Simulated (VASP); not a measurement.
An input for the unnamed code (written as the equivalent of a VASP run, and not itself run):

Unnamed-code input:
```yaml
crystal:
  lattice:
    - [4.8373300, 0.0000000, 0.0000000]
    - [0.0000000, 5.7787600, 0.0000000]
    - [0.0000000, 0.0000000, 5.2718300]
  atoms:
    - { symbol: In, position: [0.5000000, 0.5000000, 0.3354700] }
    - { symbol: In, position: [0.0000000, 0.0000000, 0.6645300] }
    - { symbol: Au, position: [0.0000000, 0.5000000, 0.6626800] }
    - { symbol: Au, position: [0.5000000, 0.0000000, 0.3373200] }
    - { symbol: Au, position: [0.0000000, 0.7485300, 0.1632200] }
    - { symbol: Au, position: [0.0000000, 0.2514700, 0.1632200] }
    - { symbol: Au, position: [0.5000000, 0.7514700, 0.8367800] }
    - { symbol: Au, position: [0.5000000, 0.2485300, 0.8367800] }
kpoints:
  mp_grid: { grid: [3, 3, 3] }
hamiltonian:
  xc: pbesol
  pseudopotentials: { kind: paw }
magnetization: { noncollinear: true, spin_orbit: true }
scf:
  occupations: { method: fermi_dirac, width: 0.1 }
  max_iter: 100
output: { forces: true, stress: true, eigenvalues: true }
```

Problem. Write the VASP files for the same calculation (PBEsol+SOC).

Solution. Several could match; the one computed here: 
### POSCAR
```
InAu3
4.837330
  1.0000000000   0.0000000000   0.0000000000
  0.0000000000   1.1946176920   0.0000000000
  0.0000000000   0.0000000000   1.0898222780
In Au
2 6
direct
  0.5000000000   0.5000000000   0.3354700000
  0.0000000000   0.0000000000   0.6645300000
  0.0000000000   0.5000000000   0.6626800000
  0.5000000000   0.0000000000   0.3373200000
  0.0000000000   0.7485300000   0.1632200000
  0.0000000000   0.2514700000   0.1632200000
  0.5000000000   0.7514700000   0.8367800000
  0.5000000000   0.2485300000   0.8367800000
```

INCAR:
```
# general
SYSTEM       =InAu3
PREC         =Accurate
ENCUT        =300   # plane-wave cut-off (eV)
LREAL        =.FALSE.
LASPH        =.TRUE.

# electronic loop
EDIFF        =1E-6   # SCF stop (eV)
NELM         =100
ALGO         =Normal   # blocked Davidson
LMAXMIX      =6   # l cut-off of mixed one-centre charges

# smearing
ISMEAR       =-1
SIGMA        =0.1

# functional
GGA          =PS   # PBEsol
GGA_COMPAT   =.FALSE.

# spin
MAGMOM       =0.0 0.0 0.0 0.0 0.0 0.0 0.0 0.0 0.0 0.0 0.0 0.0 0.0 0.0 0.0 0.0 0.0 0.0 0.0 0.0 0.0 0.0 0.0 0.0
LSORBIT      =.TRUE.
LNONCOLLINEAR=.TRUE.

# ions
ISIF         =2   # forces and stress, cell fixed

# output
LWAVE        =.FALSE.
LCHARG       =.FALSE.
LORBIT       =11   # lm-projected
```

File KPOINTS:
```
kpoints
0
Gamma
  3 3 3
```

POTCAR, in this order: In_d Au (PBE.64 set). Program: vasp_ncl.

The two are equivalent in intent, not identical: each code has its own PAW files, so the cut-off isn't converted (ENCUT is set for VASP's; basis.ecutwfc is left out, and the unnamed code then takes the one that its files recommend); the unnamed code stops its SCF on the density residual and VASP on the energy change (EDIFF).

The structure comes from a computed database's InAu3 entry (Pmmn); how it stands against other phases isn't given here. The cell was not relaxed at this level. The k-mesh is coarse (spacing up to 0.43 per Å, 2π included), so the numbers may not be converged in it. The run is one of a series of settings (GGA_COMPAT = .FALSE., LNONCOLLINEAR = .TRUE., LSORBIT = .TRUE., MAGMOM = 0.0 0.0 0.0 0.0 0.0 0.0 0.0 0.0 0.0 0.0 0.0 0.0 0.0 0.0 0.0 0.0 0.0 0.0 0.0 0.0 0.0 0.0 0.0 0.0, program vasp_ncl against the base run), some of them coarse on purpose.
